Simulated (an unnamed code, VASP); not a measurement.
**NiTeS (1T-NiSTe monolayer) in two plane-wave programs**

Wanted: the spread between two codes on one cell, functional and k mesh. Of the first pair: The structure shown is the start of the unnamed-code relaxation below; VASP solves that cell, so the two are compared at the walk's first step.

Method: plane waves, with VASP 6.6.1 beside it; PBE, in the unnamed code.

### Step 1. Starting point

The cell holds 3 atoms: 1 Te, 1 Ni and 1 S. Cell: a = 3.565 Å, b = 3.565 Å, c = 28.483 Å, α = 90.0°, β = 90.0°, γ = 120.0°. Vacuum lies along c. The height across the vacuum is the one that the program set for its solve, not the one typed.

### Step 2. The unnamed code: relaxation, PBE

The unnamed code runs on its default PAW (the set named soft_2) files.

The two programs are compared at the cell with which this relaxation starts, whose forces are those of its first step.

Input file input.yaml:

```yaml
crystal:
  lattice:
    - [3.565, 0.0, 0.0]
    - [-1.7825, 3.0873805645, 0.0]
    - [0.0, 0.0, 18.34144055]
  atoms:
    - { symbol: Te, position: [0.6666666667, 0.3333333333, 0.4361707565] }
    - { symbol: Ni, position: [0.0, 0.0, 0.5150638704] }
    - { symbol: S, position: [0.3333333333, 0.6666666667, 0.5638292435] }
  periodic: [true, true, false]
kpoints:
  mp_grid: { grid: [9, 9, 1] }
hamiltonian:
  xc: pbe
scf:
  occupations: { method: fermi_dirac, width: 0.05 }
relax:
  f_tol: 0.01
  max_steps: 90
  cell: {}
```

The run is started by

```console
> dft run input.yaml --threads 4 --pin off --max-ram 8192MiB --backend cpu --events-out ev --progress --plain --runs-dir out
```

Numbers of over 12 decimals in the logs are rounded to 6 here.

The log of the run:

```text
Warning: crystal.periodic: the lattice vector that does not repeat stood 0.000° off the slab's normal, 18.341 Å along it as the deck builds it. The run solves the slab on a vector along the normal, 28.483 Å long, with every atom where it was (on the deck's vector they left 16.00 Å outside them, and the widest stretch free of ions among them is 1.45 Å). A fractional position that the run reports is one of the run's ce [...]
crystal.periodic: the lattice vector that does not repeat stood 0.000° off the slab's normal, 18.341 Å along it as the deck builds it. The run solves the slab on a vector along the normal, 28.483 Å long, with every atom where it was (on the deck's vector they left 16.00 Å outside them, and the widest stretch free of ions among them is 1.45 Å). A fractional position that the run reports is one of the run's cell, which [...]
Engine: dft, x86_64-unknown-linux-gnu
Pseudopotentials: kind: paw
Pseudopotential: Te, paw, valence charge 16, recommended cutoff 420 eV (normal), Te.paw
Pseudopotential: Ni, paw, valence charge 18, recommended cutoff 420 eV (normal), Ni.paw
Pseudopotential: S, paw, valence charge 6, recommended cutoff 420 eV (normal), S.paw
Functional definition: PBE
  parameter kappa = 0.804
  parameter beta = 0.066725
  exchange = pbe_x(kappa = kappa, mu = beta*pi^2/3)
  correlation = pbe_c(beta = beta)
Crystal: 3 atoms, lattice volume = 313.497 Å³
Basis set: ecut = 420 eV, 6029 PW (Γ), exchange–correlation on 48×48×384 points (8 copies of the dense FFT grid, shifted against one another)
Bands: 24, of which v1, the nominal top of the filled ones, is band 20 counted from 1 (19 counted from 0)
Symmetry: 6 space group operations
Space group: P3m1 (ITA 156), of the structure as read, at distance tolerance 6.8e-5 Å
k-points: 12 of 81 (time reversal used)
Non-local potential: Te, projectors of the file, l = 0: 2, l = 1: 2, l = 2: 2, l = 3: 2
Non-local potential: Ni, projectors of the file, l = 0: 3, l = 1: 2, l = 2: 3, l = 3: 1
Non-local potential: S, projectors of the file, l = 0: 2, l = 1: 2, l = 2: 2
PAW form: soft (Blöchl's): semilocal exchange-correlation on the pseudo side does not see the compensation charge
PAW one-centre angular grid: Te, 590 points (default); XC on 64 Gauss nodes
PAW one-centre angular grid: Ni, 590 points (default); XC on 64 Gauss nodes
PAW one-centre angular grid: S, 110 points (default); XC on 64 Gauss nodes
Initial density: superposition of atomic densities (neutral atoms: chi_scale 0, normalization atom), corrected by the library's trained network
Initial wavefunctions: pseudopotential atomic-orbital guess
Functional: x = pbe(κ = 0.804, μ = 0.219515), c = pbe(β = 0.066725)
SCF iter   1: F=—  HF=-13722.025049 eV  |F-HF|=—  |Δ(HF+E_count)|=         —  Δρ=2.57e-3  dr2=1.01e-1  ethr=1.77e-3  ⟨swp⟩=13.9  Hψ=2249  notcnv=0
[...]
SCF iter   2: F=—  HF=-13722.140944 eV  |F-HF|=—  |Δ(HF+E_count)|=   1.99e-5  Δρ=1.53e-4  dr2=6.15e-5  ethr=2.89e-7  ⟨swp⟩=3.2  Hψ=659  notcnv=0
SCF iter   3: F=—  HF=-13722.140932 eV  |F-HF|=—  |Δ(HF+E_count)|=   1.23e-5  Δρ=5.37e-5  dr2=5.40e-6  ethr=1.54e-7  ⟨swp⟩=2.7  Hψ=501  notcnv=0
SCF iter   4: F=—  HF=-13722.140941 eV  |F-HF|=—  |Δ(HF+E_count)|=   9.12e-6  Δρ=3.24e-5  dr2=2.38e-6  ethr=1.35e-8  ⟨swp⟩=3.1  Hψ=626  notcnv=0
SCF iter   5: F=—  HF=-13722.140942 eV  |F-HF|=—  |Δ(HF+E_count)|=   2.15e-7  Δρ=1.62e-5  dr2=7.31e-7  ethr=5.96e-9  ⟨swp⟩=2.6  Hψ=529  notcnv=0
SCF iter   6: F=-13722.140941 eV  HF=-13722.140942 eV  |F-HF|=1.43e-7  |Δ(HF+E_count)|=   1.55e-8  Δρ=8.75e-6  dr2=1.97e-7  ethr=7.50e-10  ⟨swp⟩=6.0  Hψ=1266  notcnv=0
SCF 4 converged in 6 iterations: F = -13722.140941 eV  dr2 = 1.97e-7
relax step   4: F+E_penalty+E_count = -13722.14094138 eV  Δ(F+E_penalty+E_count) = -6.739e-4 eV  max|allowed force component| = 4.363e-2 eV/Å  Δτ_max = 0.0103 Å  P = +0.030 N/m  Ω = 305.090 Å³  energy of the carried Pulay correction = +2.939e-4 eV  fix = [c, alpha, beta]  reactions: c +0.000 N/m  (6 SCF iters, dr2 threshold 3.00e-7 eV, accepted)
[...]
relax step   5: F+E_penalty+E_count = -13722.14108646 eV  Δ(F+E_penalty+E_count) = -1.451e-4 eV  max|allowed force component| = 2.283e-2 eV/Å  Δτ_max = 0.0043 Å  P = +0.078 N/m  Ω = 305.336 Å³  energy of the carried Pulay correction = +2.852e-4 eV  fix = [c, alpha, beta]  reactions: c +0.000 N/m  (6 SCF iters, dr2 threshold 1.19e-7 eV, accepted)
[...]
relax step   6: F+E_penalty+E_count = -13722.14116251 eV  Δ(F+E_penalty+E_count) = -7.605e-5 eV  max|allowed force component| = 7.286e-4 eV/Å  Δτ_max = 0.0031 Å  P = +0.012 N/m  Ω = 305.976 Å³  energy of the carried Pulay correction = +2.626e-4 eV  fix = [c, alpha, beta]  reactions: c +0.000 N/m  (7 SCF iters, dr2 threshold 3.26e-8 eV, accepted)
[...]
relax step   7: F+E_penalty+E_count = -13722.14090296 eV  Δ(F+E_penalty+E_count) = +2.595e-4 eV  max|allowed force component| = 6.642e-4 eV/Å  Δτ_max = 0.0000 Å  P = +0.013 N/m  Ω = 305.976 Å³  fix = [c, alpha, beta]  reactions: c +0.000 N/m  stress off target by 1.31e-2 N/m on what of the cell is left free  SCF on the basis re-selected at this cell (its energy is not comparable with the rows above)  (8 SCF iters)
basis re-selected at this cell: Δ(F+E_penalty+E_count) = +2.595e-4 eV, ΔP = +0.001 N/m vs the last step (what re-selecting the basis moved, of the pressure what is left beyond the Pulay correction that the steps carried, after the strain that the cell walked since its last selection, with what the two solves' SCF thresholds leave and, on support functions, any second-order correction that the steps lacked; it is no m [...]
SCF converged after 8 iterations
Free energy (F): -13722.140903 eV
Harris-Foulkes:  -13722.140903 eV  (|F-HF|=1.08e-9)
Internal energy: -13722.121313 eV  (E = F + TS)
E sigma→0 (E₀):  -13722.131108 eV
Entropy (-TS):   -0.019590 eV (-6.530 meV/atom)
Fermi energy:    -5.106977 eV
--- Per-component energies (eV) ---
  E_band       = -1269.051594
  E_kinetic    = 568.618077
  E_local      = -85072.065885  (includes V_loc(G=0)·N_el)
  E_nonlocal   = 353.323890
  E_hartree    = 42045.273220
  E_xc         = -305.496658
  E_vxc        = -299.995042  (∫ρ·V_xc dr)
  E_paw        = -6891.994409  (= ΣΔE_a)
  E_vpaw       = -909.479209  (= ΣTr[D̂ρ^β])
  E_aug_tail   = 0.000296  (compensation charges beyond the density's cutoff)
  E_ewald      = 35580.220155
  E_smearing   = -0.019590  (= −TS)
  E_closure    = -0.000000  (closes the sum)
  Σ components = -13722.140903   (vs F -13722.140903, Δ=0.00e0)
--- Forces (eV/Å), atoms counted from 1 ---
  atom   1  Te     0.00000000     0.00000000    -0.00044359
  atom   2  Ni     0.00000000    -0.00000000     0.00066387
  atom   3  S      0.00000000     0.00000000    -0.00022114
  max |Σ_I F_I| component: 8.63e-7 eV/Å
--- 2D stress c σ (N/m, compression-positive) ---
        0.013117      -0.000000      -0.000000
       -0.000000       0.013117       0.000000
       -0.000000       0.000000       0.000000
  P = ½ c Tr σ = 0.0131 N/m
--- Relaxed structure (6 steps of the walk, 6 accepted, 1 SCFs on fresh bases) ---
  F+E_penalty+E_count = -13722.14090296 eV   max|allowed force component| = 6.642e-4 eV/Å   (the final SCF, on the basis selected at the relaxed cell)
  cell:  # Å, volume = 305.9760 Å³
    - [3.521976, -3.1844069704365422e-18, 0]
    - [-1.760988, 3.050121, 0]
    - [0, 0, 28.482881]
  atoms:
    - { symbol: Te, position: [0.666667, 0.333333, 0.276556] }
    - { symbol: Ni, position: [0, 0, 0.330602] }
    - { symbol: S, position: [0.333333, 0.666667, 0.368462] }
```

The job ended after 14 s (4 threads of Intel Xeon Platinum 8488C (Sapphire Rapids), shared host; peak memory 0.66 GiB).

In the SCF lines HF is the Harris–Foulkes energy and dr2 the Hartree energy of the density residual, in eV; the loop may stop once dr2 is under the threshold and the program's other checks hold. Hψ counts applications of the Hamiltonian.

### Step 3. VASP: single point, PBE, start cell, pair 1

The same cell, functional, mesh and smearing now go to VASP, with its own data sets.

Lines of VASP's logs that name or quote its potential files are left out.

Input file INCAR:

```
SYSTEM = NiTeS
PREC = Accurate
ENCUT = 520
EDIFF = 1E-06
NELM = 120
ISMEAR = -1
SIGMA = 0.05
LREAL = .FALSE.
ALGO = Normal
GGA = PE
NBANDS = 17
LASPH = .TRUE.
LORBIT = 11
LWAVE = .FALSE.
LCHARG = .FALSE.
ISIF = 2
LDIPOL = .TRUE.
IDIPOL = 3
DIPOL = 0.5 0.5 0.325
LVHAR = .TRUE.
GGA_COMPAT = .FALSE.
NELMDL = -8
```

Input file POSCAR:

```
NiTeS
1.0
    3.5650000000      0.0000000000      0.0000000000
   -1.7825000000      3.0873810000      0.0000000000
    0.0000000000      0.0000000000     28.4828810000
Te Ni S
1 1 1
Direct
    0.6666666667      0.3333333333      0.2808704639
    0.0000000000      1.0000000000      0.3316733655
    0.3333333334      0.6666666666      0.3630756664
```

Input file KPOINTS:

```
Automatic mesh
0
Gamma
9 9 1
0 0 0
```

Potentials, in the order of the species: Te, Ni and S (PBE family, release 64).

The run is started by

```console
> mpirun -np 1 vasp_std
```

The log of the run:

```text
[banner, memory and clock lines left out]
running    1 mpi-ranks, on    1 nodes
 distrk:  each k-point on    1 cores,    1 groups
 distr:  one band on    1 cores,    1 groups

 POSCAR found type information on POSCAR TeNiS
 POSCAR found :  3 types and       3 ions
 LDA part: xc-table for (Slater+PW92), standard interpolation
 POSCAR, INCAR and KPOINTS ok, starting setup
 FFT: planning ... GRIDC
 FFT: planning ... GRID_SOFT
 FFT: planning ... GRID
 WAVECAR not read
 entering main loop
       N       E                     dE             d eps       ncg     rms          rms(c)
DAV:   1     0.148607592639E+03    0.14861E+03   -0.71645E+03   408   0.928E+02
DAV:   2     0.389317471915E+01   -0.14471E+03   -0.13827E+03   530   0.210E+02
DAV:   3    -0.143788702173E+02   -0.18272E+02   -0.17842E+02   517   0.772E+01
DAV:   4    -0.150163616475E+02   -0.63749E+00   -0.63700E+00   598   0.175E+01
DAV:   5    -0.150297758767E+02   -0.13414E-01   -0.13414E-01   678   0.225E+00
DAV:   6    -0.150298629808E+02   -0.87104E-04   -0.87103E-04   605   0.166E-01
DAV:   7    -0.150298664617E+02   -0.34809E-05   -0.34808E-05   664   0.305E-02
DAV:   8    -0.150298664896E+02   -0.27916E-07   -0.27686E-07   495   0.294E-03    0.169E+01
DAV:   9    -0.207471122484E+02   -0.57172E+01   -0.55911E+01   451   0.157E+02    0.300E+01
DAV:  10    -0.147007226831E+02    0.60464E+01   -0.83811E+00   561   0.658E+01    0.138E+01
DAV:  11    -0.134408250870E+02    0.12599E+01   -0.12467E+01   600   0.812E+01    0.837E+00
DAV:  12    -0.130270187974E+02    0.41381E+00   -0.34138E+00   554   0.317E+01    0.263E+00
DAV:  13    -0.130141056893E+02    0.12913E-01   -0.23926E-01   574   0.404E+00    0.164E+00
DAV:  14    -0.130137068202E+02    0.39887E-03   -0.21324E-02   488   0.109E+00    0.147E+00
[...]
DAV:  25    -0.130083650987E+02   -0.27048E-04   -0.13659E-05   451   0.182E-02    0.849E-03
DAV:  26    -0.130083732553E+02   -0.81566E-05   -0.54339E-07   477   0.668E-03    0.713E-03
DAV:  27    -0.130083874436E+02   -0.14188E-04   -0.69723E-07   381   0.576E-03    0.526E-03
DAV:  28    -0.130083918575E+02   -0.44139E-05   -0.68066E-07   447   0.740E-03    0.272E-03
DAV:  29    -0.130083949061E+02   -0.30486E-05   -0.10561E-07   455   0.315E-03    0.231E-03
DAV:  30    -0.130083985150E+02   -0.36090E-05   -0.89358E-08   419   0.276E-03    0.217E-03
DAV:  31    -0.130083997280E+02   -0.12129E-05   -0.65810E-08   431   0.151E-03    0.715E-04
DAV:  32    -0.130084006584E+02   -0.93038E-06   -0.16372E-08   420   0.658E-04
   1 F= -.13008401E+02 E0= -.12997328E+02  d E =-.221455E-01
```

Hardware: 1 MPI rank of Intel Xeon Platinum 8488C (Sapphire Rapids), shared host.

(Continued in part 2 of 2.)

[Lines on the potential files, build, host, timing and source positions are cut from VASP's logs without a mark.]

[Logs are printed without paths, hosts, clocks, repeated set-up lines and the standing remarks that a program may print on its own settings, such as how far it seeks lower states.]

[Hosts, paths, dates, database ids (printed as entryN), source tags and the programs' standing remarks are cut or masked in the printed files.]

[VASP runs that did not converge can be left out without a line of their own.]
